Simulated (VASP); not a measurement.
# WAu3 (Pm-3m) in VASP: further runs

The runs below take WAu3 through single point, relaxation of volume and atoms at fixed shape, with PBE.

All numbers are computed with VASP 6.6.1; they aren't measurements. Logs are shortened: lines on timing, memory, paths and dates and some standing lists are left out, and cuts for length are marked.

## (1) The cell of the first run

The structure is cubic, space group Pm-3m (No. 221). The conventional cell has a = 4.123 Å, b = 4.123 Å, c = 4.123 Å, α = 90.00°, β = 90.00°, γ = 90.00°. Within 3.8 Å of Au (site symmetry 4/mmm) lie 8 Au at 2.92 Å and 4 W at 2.92 Å. W (site symmetry m-3m) has 12 Au at 2.92 Å within 3.8 Å.

## (2) Single point, PBE

File INCAR:

```
SYSTEM = WAu3
PREC = Accurate
ENCUT = 500
EDIFF = 1E-6
ISMEAR = 0
SIGMA = 0.1
LREAL = .False.
LASPH = .True.
NELM = 120
ALGO = Normal
ISIF = 2
LWAVE = .False.
LCHARG = .True.
GGA = PE
LELF = .True.
LVHAR = .True.
NBANDS = 32
GGA_COMPAT = .False.
```

File KPOINTS:

```
Automatic mesh
0
Gamma
  6 6 6
  0 0 0
```

File POSCAR:

```
WAu3
1.0
    4.1232209384      0.0000000000      0.0000000000
    0.0000000000      4.1232209384      0.0000000000
    0.0000000000      0.0000000000      4.1232209384
Au W
3 1
Direct
    0.0000000000      0.0000000000      0.0000000000
    0.0000000000      0.5000000000      0.5000000000
    0.5000000000      0.0000000000      0.5000000000
    0.5000000000      0.5000000000      0.0000000000
```

Potentials or basis: VASP PAW PBE potentials, release 64 (Au, W_sv).

Launch:

```
> cat potpaw_PBE.64/Au/POTCAR potpaw_PBE.64/W_sv/POTCAR > POTCAR
> mpirun -np 1 vasp_std > vasp.out
```

OUTCAR:

```text
SYSTEM = WAu3
   PREC = Accurate
   ENCUT = 500
   EDIFF = 1E-6
   ISMEAR = 0
   LREAL = .False.
   LASPH = .True.
   NELM = 120
   ISIF = 2
   GGA = PE

 ion  position               nearest neighbor table
   1  0.000  0.000  0.000-   2 2.92   3 2.92   4 2.92   2 2.92   3 2.92   2 2.92   4 2.92   2 2.92
                             3 2.92   4 2.92   3 2.92   4 2.92
   2  0.000  0.500  0.500-   1 2.92   3 2.92   4 2.92   1 2.92   4 2.92   1 2.92   3 2.92   1 2.92
                             3 2.92   4 2.92   4 2.92   3 2.92
   3  0.500  0.000  0.500-   1 2.92   2 2.92   4 2.92   1 2.92   4 2.92   2 2.92   4 2.92   4 2.92
                             1 2.92   2 2.92   1 2.92   2 2.92
   4  0.500  0.500  0.000-   1 2.92   2 2.92   3 2.92   2 2.92   3 2.92   1 2.92   3 2.92   3 2.92
                             1 2.92   2 2.92   2 2.92   1 2.92

  LATTYP: Found a simple cubic cell.
 ALAT       =     4.1232209384

  Lattice vectors:

 A1 = (   4.1232209384,   0.0000000000,   0.0000000000)
 A2 = (   0.0000000000,   4.1232209384,   0.0000000000)
 A3 = (   0.0000000000,   0.0000000000,   4.1232209384)

Analysis of symmetry for initial positions (statically):
=====================================================================
 Subroutine PRICEL returns:
 Original cell was already a primitive cell.

 Routine SETGRP: Setting up the symmetry group for a
 simple cubic supercell.

 Subroutine GETGRP returns: Found 48 space group operations
 (whereof 16 operations were pure point group operations)
 out of a pool of 48 trial point group operations.

The static configuration has the point symmetry D_4h.
 The point group associated with its full space group is O_h .

Analysis of symmetry for dynamics (positions and initial velocities):
=====================================================================
 Subroutine PRICEL returns:
 Original cell was already a primitive cell.

 Routine SETGRP: Setting up the symmetry group for a
 simple cubic supercell.

 Subroutine GETGRP returns: Found 48 space group operations
 (whereof 16 operations were pure point group operations)
 out of a pool of 48 trial point group operations.

The dynamic configuration has the point symmetry D_4h.
 The point group associated with its full space group is O_h .

 Subroutine INISYM returns: Found 48 space group operations
 (whereof 16 operations are pure point group operations),
 and found     1 'primitive' translations

----------------------------------------------------------------------------------------

                                     Primitive cell

  volume of cell :      70.0987

  direct lattice vectors                    reciprocal lattice vectors
     4.123220938  0.000000000  0.000000000     0.242528842  0.000000000  0.000000000
     0.000000000  4.123220938  0.000000000     0.000000000  0.242528842  0.000000000
     0.000000000  0.000000000  4.123220938     0.000000000  0.000000000  0.242528842

  length of vectors
     4.123220938  4.123220938  4.123220938     0.242528842  0.242528842  0.242528842

  position of ions in fractional coordinates (direct lattice)
     0.000000000  0.000000000  0.000000000
     0.000000000  0.500000000  0.500000000
     0.500000000  0.000000000  0.500000000
     0.500000000  0.500000000  0.000000000

  ion indices of the primitive-cell ions
   primitive index   ion index
                 1           1
                 2           2
                 3           3
                 4           4

----------------------------------------------------------------------------------------

 KPOINTS: Automatic mesh

Automatic generation of k-mesh.
 Grid dimensions read from file:
 generate k-points for:    6    6    6

 Generating k-lattice:

  Cartesian coordinates                     Fractional coordinates (reciprocal lattice)
     0.040421474  0.000000000  0.000000000     0.166666667  0.000000000  0.000000000
     0.000000000  0.040421474  0.000000000     0.000000000  0.166666667  0.000000000
     0.000000000  0.000000000  0.040421474     0.000000000  0.000000000  0.166666667

  Length of vectors
     0.040421474  0.040421474  0.040421474

  Shift w.r.t. Gamma in fractional coordinates (k-lattice)
     0.000000000  0.000000000  0.000000000

 Subroutine IBZKPT returns following result:
 ===========================================

 Found     20 irreducible k-points:

 Following reciprocal coordinates:
            Coordinates               Weight
  0.000000  0.000000  0.000000      1.000000
  0.166667  0.000000  0.000000      6.000000
  0.333333  0.000000  0.000000      6.000000
  0.500000  0.000000  0.000000      3.000000
  0.166667  0.166667  0.000000     12.000000
  0.333333  0.166667  0.000000     24.000000
[... 12 lines left out ...]
  0.500000  0.500000  0.333333      6.000000
  0.500000  0.500000  0.500000      1.000000
   k-points           NKPTS =     20   k-points in BZ     NKDIM =     20   number of bands    NBANDS=     32
   number of dos      NEDOS =    301   number of ions     NIONS =      4
   total plane-waves  NPLWV =  27000
   dimension x,y,z NGX =    30 NGY =   30 NGZ =   30
   dimension x,y,z NGXF=    60 NGYF=   60 NGZF=   60
   ions per type =               3   1
   NGX,Y,Z   is equivalent  to a cutoff of  12.10, 12.10, 12.10 a.u.
   NGXF,Y,Z  is equivalent  to a cutoff of  24.19, 24.19, 24.19 a.u.
 SYSTEM =  WAu3
   PREC   = accura    normal or accurate (medium, high low for compatibility)
   ISTART =      0    job   : 0-new  1-cont  2-samecut
   ICHARG =      2    charge: 1-file 2-atom 10-const
   ISPIN  =      1    spin polarized calculation?
   LNONCOLLINEAR =      F non collinear calculations
   LSORBIT =      F    spin-orbit coupling
   LASPH  =      T    aspherical Exc in radial PAW
   ENCUT  =  500.0 eV  36.75 Ry    6.06 a.u.   7.52  7.52  7.52*2*pi/ulx,y,z
   NELM   =    120;   NELMIN=  2; NELMDL= -5     # of ELM steps
   EDIFF  = 0.1E-05   stopping-criterion for ELM
   LREAL  =      F    real-space projection
   EDIFFG = 0.1E-04   stopping-criterion for IOM
   NSW    =      0    number of steps for IOM
   IBRION =     -1    ionic relax: 0-MD 1-quasi-New 2-CG
   NFREE  =      0    steps in history (QN), initial steepest desc. (CG)
   ISIF   =      2    stress and relaxation
   ISYM   =      2    0-nonsym 1-usesym 2-fastsym
   POTIM  = 0.5000    time-step for ionic-motion
   TEBEG  =    0.0;   TEEND  =   0.0 temperature during run
   PSTRESS=    0.0 pullay stress
   NELECT =      47.0000    total number of electrons
   NUPDOWN=      -1.0000    fix difference up-down
   EMIN   =  10.00;   EMAX   =-10.00  energy-range for DOS
   EFERMI =   0.00;   METHOD = LEGACY
   ISMEAR =     0;   SIGMA  =   0.10  broadening in eV -4-tet -1-fermi 0-gaus
   EFERMI_NEDOS =   21; number of points for ismear=-14 and -15
   IALGO  =     38    algorithm
   IMIX   =      4    mixing-type and parameters
     AMIX     =   0.40;   BMIX     =  1.00
     AMIX_MAG =   1.60;   BMIX_MAG =  1.00
  volume/ion in A,a.u.               =      17.52       118.26
  Fermi-wavevector in a.u.,A,eV,Ry     =   1.432861  2.707715 27.934009  2.053092
  Thomas-Fermi vector in A             =   2.552443
   LORBIT       =      0    0 simple, 1 ext, 2 COOP (PROOUT), +10 PAW based schemes
   GGA     = PE    functional components
   LHFCALC =     F    Hartree Fock is set to
   AEXX    =    0.0000 exact exchange contribution
   IVDW    =     0    specifies the selected vdW correction
   LEPSILON=     F    determine dielectric tensor
   LRPA    =     F    only Hartree local field effects (RPA)
 non-spin polarized calculation
 Gauss-broadening in eV      SIGMA  =   0.10
  energy-cutoff  :      500.00
  volume of cell :       70.10
 maximum number of plane-waves:      1800
   NGX = 15   NGY = 15   NGZ = 15

 number of electron      46.9999995 magnetization

 Free energy of the ion-electron system (eV)
  ---------------------------------------------------
  ext. energy  EPLUGINS =         0.00000000
  ---------------------------------------------------
  free energy    TOTEN  =       -19.85303512 eV

  energy without entropy =      -19.79640406  energy(sigma->0) =      -19.82471959

 E-fermi :   9.2855     XC(G=0): -12.7135

 val. band max:        9.2664530314   @ k =   0.3333   0.3333   0.1667
 cond. band min:       9.2950135306   @ k =   0.5000   0.1667   0.0000
 fundamental gap:      0.0285604992
 Fermi energy:         9.2855299382

 k-point     1 :       0.0000    0.0000    0.0000
  band No.  band energies     occupation
      1     -65.2546      2.00000
      2     -29.3754      2.00000
      3     -29.3754      2.00000
      4     -29.3754      2.00000
      5      -0.2000      2.00000
      6       2.5661      2.00000
[... 24 lines left out ...]
     31      17.0642      0.00000
     32      18.6859      0.00000

 k-point     2 :       0.1667    0.0000    0.0000
  band No.  band energies     occupation
      1     -65.2546      2.00000
      2     -29.3786      2.00000
      3     -29.3757      2.00000
      4     -29.3757      2.00000
      5       0.1265      2.00000
      6       2.7016      2.00000
[... 24 lines left out ...]
     31      18.3810      0.00000
     32      18.8265      0.00000

 k-point     3 :       0.3333    0.0000    0.0000
  band No.  band energies     occupation
      1     -65.2545      2.00000
      2     -29.3850      2.00000
      3     -29.3763      2.00000
      4     -29.3763      2.00000
      5       1.0440      2.00000
      6       2.8225      2.00000
[... 24 lines left out ...]
     31      18.0205      0.00000
     32      18.0205      0.00000

 k-point     4 :       0.5000    0.0000    0.0000
  band No.  band energies     occupation
      1     -65.2544      2.00000
      2     -29.3882      2.00000
      3     -29.3766      2.00000
      4     -29.3766      2.00000
      5       2.1439      2.00000
      6       2.3508      2.00000
[... 514 lines left out ...]
     31      16.1057      0.00000
     32      16.4828      0.00000

 k-point    19 :       0.5000    0.5000    0.3333
  band No.  band energies     occupation
      1     -65.2543      2.00000
      2     -29.3835      2.00000
      3     -29.3835      2.00000
      4     -29.3815      2.00000
      5       2.5035      2.00000
      6       2.5618      2.00000
[... 24 lines left out ...]
     31      14.8091      0.00000
     32      15.0720      0.00000

 k-point    20 :       0.5000    0.5000    0.5000
  band No.  band energies     occupation
      1     -65.2543      2.00000
      2     -29.3828      2.00000
      3     -29.3828      2.00000
      4     -29.3828      2.00000
      5       2.3233      2.00000
      6       2.3890      2.00000
[... 24 lines left out ...]
     31      14.2712      0.00000
     32      14.2712      0.00000

------------------------ aborting loop because EDIFF is reached ----------------------------------------

  FORCE on cell =-STRESS in cart. coord.  units (eV):
  Direction    XX          YY          ZZ          XY          YZ          ZX
  --------------------------------------------------------------------------------------
  -------------------------------------------------------------------------------------
  Total       -0.0813340     -0.0813340     -0.0813340      0.0000000     -0.0000000      0.0000000
  in kB       -1.8589724     -1.8589724     -1.8589724      0.0000000     -0.0000000      0.0000000
  external PRESSURE =      -1.8589724 kB  Pullay stress =       0.0000000 kB

 VOLUME and BASIS-vectors are now :
 -----------------------------------------------------------------------------
  energy-cutoff  :      500.00
  volume of cell :       70.10
      direct lattice vectors                 reciprocal lattice vectors
     4.123220938  0.000000000  0.000000000     0.242528842  0.000000000  0.000000000
     0.000000000  4.123220938  0.000000000     0.000000000  0.242528842  0.000000000
     0.000000000  0.000000000  4.123220938     0.000000000  0.000000000  0.242528842

 POSITION                                       TOTAL-FORCE (eV/Angst)
 -----------------------------------------------------------------------------------
      0.00000      0.00000      0.00000         0.000000      0.000000      0.000000
      0.00000      2.06161      2.06161         0.000000      0.000000      0.000000
      2.06161      0.00000      2.06161         0.000000      0.000000      0.000000
      2.06161      2.06161      0.00000         0.000000      0.000000      0.000000
 -----------------------------------------------------------------------------------
    total drift:                                0.000000      0.000000     -0.000000

  FREE ENERGIE OF THE ION-ELECTRON SYSTEM (eV)
  ---------------------------------------------------
  free  energy   TOTEN  =       -19.8530351225 eV

  energy  without entropy=      -19.7964040632  energy(sigma->0) =      -19.82471959
```

It took 16 s on 1 thread of Intel Xeon 6975P-C (Granite Rapids), shared host; peak memory 0.18 GiB.

Results:

* Free energy: -19.8530 eV
* Pressure: -0.2 GPa

Levels at points of the mesh, in eV from the Fermi level:
```csv
k point,band 20,band 21,band 22,band 23,band 24,band 25,band 26,band 27
"(0.00, 0.00, 0.00)",-1.72,0.69,0.69,1.31,1.31,1.31,1.94,1.94
"(0.50, 0.00, 0.00)",-2.67,-1.71,-0.66,-0.66,0.12,0.25,1.83,4.35
"(0.50, 0.50, 0.00)",-3.16,-3.04,-0.32,-0.32,-0.18,-0.18,0.39,2.28
"(0.50, 0.50, 0.50)",-0.75,-0.63,-0.63,-0.63,0.05,0.05,0.05,1.45
```

Caveat: spin-orbit coupling is left out, which moves the levels of the heavy elements.

(Part 1 of 2 ends here.)
